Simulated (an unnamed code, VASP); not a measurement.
# Ge (generalised stacking fault on (111) of Ge (glide set)) in two plane-wave programs, part 2 of 3

Wanted: the spread between two codes on one cell, functional and k mesh. Of the first pair: The structure shown is the start of the unnamed-code relaxation below; VASP solves that cell, so the two are compared at the walk's first step.

VASP 6.6.1 and the unnamed code.

So far: Set-up; the unnamed code: relaxation, PBE.

## Step 3: VASP: single point, PBE, start cell, pair 1

Level of this step: PBE; plane waves and PAW (Ge_d) (VASP).

The same cell, functional, mesh and smearing now go to VASP, with its own data sets.

Lines of VASP's logs that name or quote its potential files are left out.

Contents of INCAR:

```
SYSTEM = Ge
PREC = Accurate
ENCUT = 410
EDIFF = 1E-06
NELM = 120
ISMEAR = -1
SIGMA = 0.025
LREAL = .FALSE.
ALGO = Normal
GGA = PE
NBANDS = 138
LORBIT = 11
LWAVE = .FALSE.
LCHARG = .FALSE.
ISIF = 2
LASPH = .TRUE.
GGA_COMPAT = .FALSE.
KPAR = 4
```

Contents of POSCAR:

```
Ge
1.0
    4.0729400000      0.0000000000      0.0000000000
    2.0364700000      3.5272600000      0.0000000000
   -1.8328200000     -1.0581800000     26.6043000000
Ge
16
Direct
    0.4275457365      0.4275407411      0.3140883241
    0.4555551304      0.4555501350      0.4074003075
    0.7980589185      0.7980539231      0.4380006240
    0.8261652560      0.8261602606      0.5316884864
    0.1688764013      0.1688714059      0.5629390738
    0.1970013898      0.1969963944      0.6566908357
    0.5397155151      0.5397105197      0.6879395436
    0.5678404586      0.5678354632      0.7816894261
    0.9105365877      0.9105315923      0.8129400135
    0.9386615312      0.9386565358      0.9066898960
    0.2813756565      0.2813706611      0.9379386039
    0.3095006450      0.3094956496      0.0316903658
    0.6522117904      0.6522067949      0.0629409532
    0.6803181278      0.6803131324      0.1566288156
    0.0228219159      0.0228169205      0.1872291321
    0.0508313098      0.0508263144      0.2805411155
```

Contents of KPOINTS:

```
Automatic mesh
0
Gamma
5 5 1
0 0 0
```

Potentials, in the order of the species: Ge_d (PBE family, release 64).

On the command line:

```
> mpirun -np 4 vasp_std
```

Numbers of over 12 decimals in the logs are rounded to 6 here.

What it wrote:

```text
[banner, memory and clock lines left out]
running    4 mpi-ranks, on    1 nodes
 distrk:  each k-point on    1 cores,    4 groups
 distr:  one band on    1 cores,    1 groups

 POSCAR found type information on POSCAR Ge
 POSCAR found :  1 types and      16 ions
 LDA part: xc-table for (Slater+PW92), standard interpolation
 POSCAR, INCAR and KPOINTS ok, starting setup
 FFT: planning ... GRIDC
 FFT: planning ... GRID_SOFT
 FFT: planning ... GRID
 WAVECAR not read
 entering main loop
       N       E                     dE             d eps       ncg     rms          rms(c)
DAV:   1     0.299815837358E+04    0.29982E+04   -0.81997E+04  2844   0.396E+03
DAV:   2     0.571460457517E+03   -0.24267E+04   -0.23386E+04  2484   0.993E+02
DAV:   3     0.226542002772E+01   -0.56920E+03   -0.53951E+03  2532   0.255E+02
DAV:   4    -0.687281300574E+02   -0.70994E+02   -0.68177E+02  2854   0.955E+01
DAV:   5    -0.722206625345E+02   -0.34925E+01   -0.34358E+01  2784   0.231E+01    0.881E+00
DAV:   6    -0.718931021967E+02    0.32756E+00   -0.95538E-01  3960   0.791E+00    0.502E+00
DAV:   7    -0.716946501939E+02    0.19845E+00   -0.39929E-01  2944   0.101E+01    0.698E-01
DAV:   8    -0.717037014480E+02   -0.90513E-02   -0.15488E-01  3064   0.109E+01    0.311E-01
DAV:   9    -0.717108579967E+02   -0.71565E-02   -0.53013E-02  3464   0.538E+00    0.262E-01
DAV:  10    -0.717177058097E+02   -0.68478E-02   -0.49951E-02  2838   0.359E+00    0.106E-01
DAV:  11    -0.717198864583E+02   -0.21806E-02   -0.23490E-02  2864   0.151E+00    0.954E-02
DAV:  12    -0.717204453553E+02   -0.55890E-03   -0.39531E-03  2750   0.808E-01    0.398E-02
DAV:  13    -0.717206510478E+02   -0.20569E-03   -0.16406E-03  2776   0.320E-01    0.145E-02
DAV:  14    -0.717206735093E+02   -0.22462E-04   -0.26966E-04  2968   0.229E-01    0.116E-02
DAV:  15    -0.717206785288E+02   -0.50195E-05   -0.58926E-05  2760   0.796E-02    0.841E-03
DAV:  16    -0.717206783300E+02    0.19885E-06   -0.82190E-06  2614   0.780E-02
   1 F= -.71720678E+02 E0= -.71718901E+02  d E =-.355433E-02
```

Hardware: 4 MPI ranks of Intel Xeon 6975P-C (Granite Rapids), shared host.

From OUTCAR (step 3):

```text
ion  position               nearest neighbor table
   1  0.428  0.428  0.314-  16 2.41  16 2.41   2 2.48  16 2.74
   2  0.456  0.456  0.407-   1 2.48   3 2.49   3 2.49   3 2.49
   3  0.798  0.798  0.438-   2 2.49   2 2.49   2 2.49   4 2.49
   4  0.826  0.826  0.532-   3 2.49   5 2.49   5 2.49   5 2.49
   5  0.169  0.169  0.563-   4 2.49   4 2.49   4 2.49   6 2.49
   6  0.197  0.197  0.657-   7 2.49   7 2.49   7 2.49   5 2.49
   7  0.540  0.540  0.688-   6 2.49   6 2.49   8 2.49   6 2.49
   8  0.568  0.568  0.782-   9 2.49   7 2.49   9 2.49   9 2.49
   9  0.911  0.911  0.813-   8 2.49  10 2.49   8 2.49   8 2.49
  10  0.939  0.939  0.907-  11 2.49  11 2.49   9 2.49  11 2.49
  11  0.281  0.281  0.938-  10 2.49  10 2.49  10 2.49  12 2.49
  12  0.310  0.309  0.032-  13 2.49  13 2.49  13 2.49  11 2.49
  13  0.652  0.652  0.063-  14 2.49  12 2.49  12 2.49  12 2.49
  14  0.680  0.680  0.157-  15 2.49  15 2.49  15 2.49  13 2.49
  15  0.023  0.023  0.187-  16 2.48  14 2.49  14 2.49  14 2.49
  16  0.051  0.051  0.281-   1 2.41   1 2.41  15 2.48   1 2.74

  LATTYP: Found a base centered monoclinic cell.
 ALAT       =     7.0545342621
 B/A-ratio  =     0.5773494910
 C/A-ratio  =     3.7831476736
 COS(beta)  =    -0.0792989858

 Subroutine GETGRP returns: Found  4 space group operations
 (whereof  2 operations were pure point group operations)

The static configuration has the point symmetry C_1h.
 The point group associated with its full space group is C_2h.

 Found      9 irreducible k-points:

   k-points           NKPTS =      9   k-points in BZ     NKDIM =      9   number of bands    NBANDS=    138

   dimension x,y,z NGX =    28 NGY =   28 NGZ =  180
   dimension x,y,z NGXF=    56 NGYF=   56 NGZF=  360

   ENCUT  =  410.0 eV  30.13 Ry    5.49 a.u.   6.72  6.72 44.06*2*pi/ulx,y,z

   NELECT =     224.0000    total number of electrons

 k-points in reciprocal lattice and weights: Automatic mesh
   0.00000000  0.00000000  0.00000000       0.040
   0.20000000  0.00000000 -0.00000000       0.160
   0.40000000 -0.00000000  0.00000000       0.160
   0.20000000  0.20000000  0.00000000       0.080
   0.40000000  0.20000000  0.00000000       0.160
  -0.40000000  0.20000000  0.00000000       0.160
  -0.20000000  0.20000000  0.00000000       0.080
   0.40000000  0.40000000  0.00000000       0.080
  -0.40000000  0.40000000 -0.00000000       0.080

 average (electrostatic) potential at core
       1 -74.8552       2 -74.8464       3 -74.8400       4 -74.7786       5 -74.7735
       6 -74.7609       7 -74.7586       8 -74.7535       9 -74.7534      10 -74.7587
      11 -74.7607      12 -74.7736      13 -74.7785      14 -74.8402      15 -74.8463
      16 -74.8553

 E-fermi :   4.5003

 k-point     1 :       0.0000    0.0000    0.0000
  band No.  band energies     occupation
    ...
    109       4.1824      1.99999
    110       4.3736      1.98752
    111       4.4636      1.62589
    112       4.4647      1.61315
    113       4.5136      0.74020
    114       4.6190      0.01722
    115       4.6600      0.00336
    116       4.8350      0.00000
    117       4.9659      0.00000
    118       5.0238      0.00000
    ...

 k-point     2 :       0.2000    0.0000   -0.0000
  band No.  band energies     occupation
    ...
    108       3.3156      2.00000
    109       3.6014      2.00000
    110       3.6245      2.00000
    111       3.7718      2.00000
    112       4.0363      2.00000
    113       5.3835      0.00000
    114       5.8541      0.00000
    115       5.9115      0.00000
    116       6.0379      0.00000
    117       6.0718      0.00000
    ...

 k-point     3 :       0.4000   -0.0000    0.0000
  band No.  band energies     occupation
    ...
    108       2.5976      2.00000
    109       2.7580      2.00000
    110       3.1481      2.00000
    111       3.1913      2.00000
    112       3.2912      2.00000
    113       4.7207      0.00030
    114       5.1326      0.00000
    115       5.4280      0.00000
    116       5.4681      0.00000
    117       5.6713      0.00000
    ...

  Total       -0.1761704      0.9097040     -1.1358509     -0.9403963     -0.5900994     -1.0220846
  in kB       -0.7384928      3.8134089     -4.7613992     -3.9420686     -2.4736512     -4.2844996
  external PRESSURE =      -0.5621611 kB  Pullay stress =       0.0000000 kB

  energy-cutoff  :      410.00
  volume of cell :      382.21
      direct lattice vectors                 reciprocal lattice vectors
     4.072940000  0.000000000  0.000000000     0.245522890 -0.141753089  0.011276334
     2.036470000  3.527260000  0.000000000     0.000000000  0.283506178  0.011276394
    -1.832820000 -1.058180000 26.604300000     0.000000000  0.000000000  0.037587909

 POSITION                                       TOTAL-FORCE (eV/Angst)
 -----------------------------------------------------------------------------------
      2.03637      1.17569      8.35610        -1.201904     -0.693918     -0.029935
      2.03647      1.17574     10.83860        -0.043752     -0.025260     -0.008550
      4.07288      2.35146     11.65270         0.041973      0.024233      0.042738
      4.07288      2.35146     14.14520        -0.006622     -0.003823      0.065272
     -0.00004     -0.00004     14.97660         0.004646      0.002682     -0.046467
     -0.00004     -0.00004     17.47080         0.004985      0.002878      0.044599
      2.03646      1.17574     18.30215        -0.004416     -0.002550     -0.046290
      2.03646      1.17574     20.79630         0.005076      0.002931      0.045508
      4.07286      2.35144     21.62770        -0.005076     -0.002931     -0.045508
      4.07286      2.35144     24.12185         0.004416      0.002550      0.046290
     -0.00004     -0.00004     24.95320        -0.004985     -0.002878     -0.044599
      1.83277      1.05814      0.84310        -0.004646     -0.002682      0.046467
      3.86926      2.23390      1.67450         0.006622      0.003823     -0.065272
      3.86926      2.23390      4.16700        -0.041973     -0.024233     -0.042738
     -0.20374     -0.11764      4.98110         0.043752      0.025260      0.008550
     -0.20364     -0.11759      7.46360         1.201904      0.693918      0.029935
 -----------------------------------------------------------------------------------
    total drift:                               -0.028176      0.072559     -0.013743

  FREE ENERGIE OF THE ION-ELECTRON SYSTEM (eV)
  ---------------------------------------------------
  free  energy   TOTEN  =       -71.7206783300 eV

  energy  without entropy=      -71.7171239992  energy(sigma->0) =      -71.71890116

 total charge
# of ion       s       p       d       tot
------------------------------------------
    1        1.140   1.209  10.015  12.364
    2        1.134   1.221  10.016  12.370
    3        1.134   1.217  10.016  12.367
    4        1.133   1.215  10.015  12.364
    5        1.133   1.214  10.015  12.363
    6        1.133   1.215  10.015  12.363
    7        1.133   1.214  10.015  12.363
    8        1.133   1.214  10.015  12.363
    9        1.133   1.214  10.015  12.363
   10        1.133   1.214  10.015  12.363
   11        1.133   1.215  10.015  12.363
   12        1.133   1.214  10.015  12.363
   13        1.133   1.215  10.015  12.364
   14        1.134   1.217  10.016  12.367
   15        1.134   1.221  10.016  12.370
   16        1.140   1.209  10.015  12.364
--------------------------------------------------
tot         18.148  19.439 160.248 197.835

[... 3 further parts left out ...]
```

The gap is under twice the smearing width, so the edge states are partly filled and the run can't tell a small gap from a semimetal.

## Step 4: Differences

Known differences besides the potentials themselves: the cutoff is 420 eV in the unnamed code and 410 eV in VASP. Total energies have different zeros and are not compared.

Forces on 9 of the 16 atoms, those with the largest forces and the largest differences (eV/Å; atoms numbered as in POSCAR):

```csv
atom,"unnamed code x, y, z","VASP x, y, z"
Ge1,"-1.204, -0.695, -0.030","-1.202, -0.694, -0.030"
Ge3,"0.043, 0.025, 0.040","0.042, 0.024, 0.043"
Ge4,"-0.007, -0.004, 0.067","-0.007, -0.004, 0.065"
Ge6,"0.004, 0.002, 0.047","0.005, 0.003, 0.045"
Ge11,"-0.004, -0.002, -0.047","-0.005, -0.003, -0.045"
Ge13,"0.007, 0.004, -0.067","0.007, 0.004, -0.065"
Ge14,"-0.043, -0.025, -0.040","-0.042, -0.024, -0.043"
Ge15,"0.043, 0.025, 0.008","0.044, 0.025, 0.009"
Ge16,"1.204, 0.695, 0.030","1.202, 0.694, 0.030"
```

The forces differ by 1.3 meV/Å r.m.s., which is 0.4 % of the r.m.s. force of 0.285 eV/Å (both taken over all components).

## Step 5: unnamed code: relaxation, PBE

This run makes the geometry at which the two programs are then compared.

The structure compared here is the end of the unnamed-code relaxation.

This is the run of step 2 again, met here at its other cell.

## Step 6: VASP: single point, PBE, relaxed atoms in a fixed cell, pair 2

The same cell, functional, mesh and smearing now go to VASP, with its own data sets.

INCAR is that of step 3.

Contents of POSCAR:

```
Ge
1.0
    4.0729360000      0.0000020000      0.0000000000
    2.0364700000      3.5272650000      0.0000000000
   -1.8328200000     -1.0581810000     26.6043000000
Ge
16
Direct
    0.4275800000      0.4275800000      0.3141700000
    0.4556700000      0.4556700000      0.4077500000
    0.7983500000      0.7983500000      0.4389400000
    0.8264900000      0.8264900000      0.5327500000
    0.1690600000      0.1690600000      0.5635100000
    0.1971850000      0.1971850000      0.6572900000
    0.5397650000      0.5397650000      0.6881100000
    0.5679100000      0.5679100000      0.7819000000
    0.9104800000      0.9104800000      0.8127300000
    0.9386250000      0.9386250000      0.9065200000
    0.2812050000      0.2812050000      0.9373400000
    0.3093300000      0.3093300000      0.0311200000
    0.6519000000      0.6519000000      0.0618800000
    0.6800400000      0.6800400000      0.1556900000
    0.0227200000      0.0227200000      0.1868800000
    0.0508100000      0.0508100000      0.2804600000
```

KPOINTS is that of step 3.

On the command line:

```
> mpirun -np 4 vasp_std
```

What it wrote:

```text
[... set-up lines as in an earlier step ...]
 entering main loop
       N       E                     dE             d eps       ncg     rms          rms(c)
DAV:   1     0.301146246271E+04    0.30115E+04   -0.81768E+04  2892   0.396E+03
DAV:   2     0.575674023553E+03   -0.24358E+04   -0.23400E+04  2484   0.102E+03
DAV:   3     0.242286148846E+01   -0.57325E+03   -0.54250E+03  2564   0.257E+02
DAV:   4    -0.687007210884E+02   -0.71124E+02   -0.68217E+02  2844   0.963E+01
[...]
DAV:  14    -0.717226224258E+02   -0.65028E-05   -0.11531E-04  3088   0.160E-01    0.118E-02
DAV:  15    -0.717226224316E+02   -0.57698E-08   -0.17627E-05  3576   0.778E-02    0.637E-03
DAV:  16    -0.717226225710E+02   -0.13939E-06   -0.69560E-06  2464   0.938E-02
   1 F= -.71722623E+02 E0= -.71720831E+02  d E =-.358344E-02
```

OUTCAR, selected parts (step 6):

```text
  Total        0.0142638      1.1002738     -1.2907886     -0.9405119     -0.5779683     -1.0010705
  in kB        0.0597926      4.6122620     -5.4108849     -3.9425527     -2.4227980     -4.1964095
  external PRESSURE =      -0.2462768 kB  Pullay stress =       0.0000000 kB

 POSITION                                       TOTAL-FORCE (eV/Angst)
 -----------------------------------------------------------------------------------
      2.03644      1.17574      8.35827        -1.195768     -0.690377     -0.008408
      2.03654      1.17580     10.84790        -0.042693     -0.024649      0.031628
      4.07295      2.35152     11.67769         0.042020      0.024261     -0.034299
      4.07293      2.35150     14.17344        -0.006543     -0.003778     -0.017728
      0.00004      0.00002     14.99179         0.004995      0.002884      0.012147
     -0.00001     -0.00001     17.48674         0.002969      0.001714      0.001912
      2.03646      1.17575     18.30668        -0.002250     -0.001299      0.003004
      2.03651      1.17578     20.80190         0.002747      0.001586      0.000022
      4.07290      2.35149     21.62211        -0.002747     -0.001586     -0.000022
      4.07295      2.35152     24.11733         0.002250      0.001299     -0.003004
      0.00002      0.00001     24.93727        -0.002969     -0.001714     -0.001912
      1.83279      1.05816      0.82793        -0.004995     -0.002884     -0.012147
      3.86931      2.23395      1.64627         0.006543      0.003778      0.017728
      3.86929      2.23393      4.14202        -0.042020     -0.024261      0.034299
     -0.20371     -0.11761      4.97181         0.042693      0.024649     -0.031628
     -0.20361     -0.11756      7.46144         1.195768      0.690377      0.008408
 -----------------------------------------------------------------------------------
    total drift:                                0.000080      0.000046     -0.000153

  FREE ENERGIE OF THE ION-ELECTRON SYSTEM (eV)
  ---------------------------------------------------
  free  energy   TOTEN  =       -71.7226225710 eV

  energy  without entropy=      -71.7190391274  energy(sigma->0) =      -71.72083085

[... 1 part as in an earlier step ...]

[... 2 further parts left out ...]
[key lines of the parts left out:]
E-fermi :   4.4971
```

The run ends at a pressure of -0.02 GPa, with forces up to 1.4 eV/Å.

## Step 7: Differences

Forces on 8 of the 16 atoms, those with the largest forces and the largest differences (eV/Å; atoms numbered as in POSCAR):

```csv
atom,"unnamed code x, y, z","VASP x, y, z"
Ge1,"-1.198, -0.692, -0.006","-1.196, -0.690, -0.008"
Ge2,"-0.042, -0.024, 0.030","-0.043, -0.025, 0.032"
Ge3,"0.043, 0.025, -0.035","0.042, 0.024, -0.034"
Ge12,"-0.005, -0.003, -0.008","-0.005, -0.003, -0.012"
Ge13,"0.007, 0.004, 0.016","0.007, 0.004, 0.018"
Ge14,"-0.043, -0.025, 0.035","-0.042, -0.024, 0.034"
Ge15,"0.042, 0.024, -0.030","0.043, 0.025, -0.032"
Ge16,"1.198, 0.692, 0.006","1.196, 0.690, 0.008"
```

The forces differ by 1.4 meV/Å r.m.s., which is 0.5 % of the r.m.s. force of 0.282 eV/Å (both taken over all components).

[end of part 2 of 3]

[Lines on the potential files, build, host, timing and source positions are cut from VASP's logs without a mark.]

[Logs are printed without paths, hosts, clocks, repeated set-up lines and the standing remarks that a program may print on its own settings, such as how far it seeks lower states.]

[Hosts, paths, dates, database ids (printed as entryN), source tags and the programs' standing remarks are cut or masked in the printed files.]

[VASP runs that did not converge can be left out without a line of their own.]
